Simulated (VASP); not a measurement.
The cell holds one LiCl (rock salt) (100) slab, with vacuum along c, ions free to move until forces fall under 0.03 eV/Å, no reconstruction beyond this cell, dipole correction on. Ionisation potential and electron affinity count from the cell's own band edges, surface states included.

```xyz
12
Lattice="3.6363 0.0000 0.0000 0.0000 3.6363 0.0000 0.0000 0.0000 30.4350" Properties=species:S:1:pos:R:3 pbc="T T T"
Li     0.0000     1.8182     8.9194
Li     1.8182     0.0000    11.2779
Li     0.0000     1.8182    13.9472
Li     1.8182     3.6363    16.4877
Li     0.0000     1.8182    19.1571
Li     1.8182     0.0000    21.5155
Cl     0.0000     1.8182    11.3532
Cl     1.8182     0.0000     8.7232
Cl     0.0000     1.8182    16.5142
Cl     1.8182     0.0000    13.9208
Cl     0.0000     1.8182    21.7118
Cl     1.8182     0.0000    19.0818
```

Method: PBE GGA, VASP's PBE PAW potentials (set 64) (plane waves; VASP). Run with 450 eV cut-off, 6×6×1 Γ-centred mesh, Gaussian smearing of 0.050 eV, potentials Li_sv Cl.

Slab and bulk use different k-meshes, so the surface energy is good to a few per cent at best.

Question: Predict its surface energy, ionisation potential, electron affinity.

Answer: 
```
Quantity                  Result
--------------------  ----------
surface energy        0.12 J/m^2
ionisation potential     7.11 eV
electron affinity        1.19 eV
```

The cell is a thin slab with vacuum, built from LiCl (rock salt): (100) face.
